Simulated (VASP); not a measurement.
A convergence study with VASP on CaF2 (space group no. 225 when undisturbed): a few settings are varied, all else stays as given below, so the limit is that of these other settings. One atom is moved off its site, so that forces are finite.

```xyz
3
Lattice="0.0000 2.7437 2.7437 2.7437 0.0000 2.7437 2.7437 2.7437 0.0000" Properties=species:S:1:pos:R:3 pbc="T T T"
Ca     0.0000     0.0000     0.0500
F      1.3718     1.3718     1.3718
F      4.1155     4.1155     4.1155
```

Computed with PBE GGA, VASP's PBE PAW potentials (set 64) (plane waves; VASP). The last row used: 400 eV cut-off, 15×15×15 Γ-centred mesh shifted by (0.5, 0.5, 0.5), Fermi-Dirac smearing of 0.020 eV, potentials Ca_sv F.

Gaps are read on the run's mesh, which can miss a band edge. The pressures hold the Pulay stress of the 400 eV cut-off, which is low for fluorine and makes them far too negative. The number of plane waves below so low a cut-off also varies from k-point to k-point, so part of the small scatter of energy and pressure with the mesh comes from the basis, not from the sampling of the bands.

```
setting        E (eV/atom)  pressure (GPa)  gap on the mesh (eV)  irreducible k-points
-------------  -----------  --------------  --------------------  --------------------
2×2×2 mesh         -5.7926           -7.13                 8.915                     3
3×3×3 mesh         -5.7910           -7.14                 8.088                    10
4×4×4 mesh         -5.7940           -6.93                 7.732                    20
5×5×5 mesh         -5.7926           -7.03                 7.556                    39
6×6×6 mesh         -5.7921           -7.07                 7.457                    63
7×7×7 mesh         -5.7926           -7.03                     ?                   100
8×8×8 mesh         -5.7924           -7.05                 7.356                   144
9×9×9 mesh         -5.7925           -7.04                 7.328                   205
10×10×10 mesh      -5.7927           -7.03                 7.308                   275
11×11×11 mesh      -5.7926           -7.03                 7.294                   366
12×12×12 mesh      -5.7926           -7.03                 7.282                   468
13×13×13 mesh      -5.7925           -7.04                 7.274                   595
15×15×15 mesh      -5.7926           -7.03                     ?                   904
```

Problem. Some entries are withheld; supply them.

Solution. 
- 15×15×15 mesh, gap on the mesh (eV): 7.261
- 7×7×7 mesh, gap on the mesh (eV): 7.396

Left out are rungs that failed or repeat a setting and relaxations that didn't move; long series are thinned to 24 rows.

The structure is a typed CaF2 crystal (space group no. 225). The cell was not relaxed at this level, it is distorted from the ideal structure.
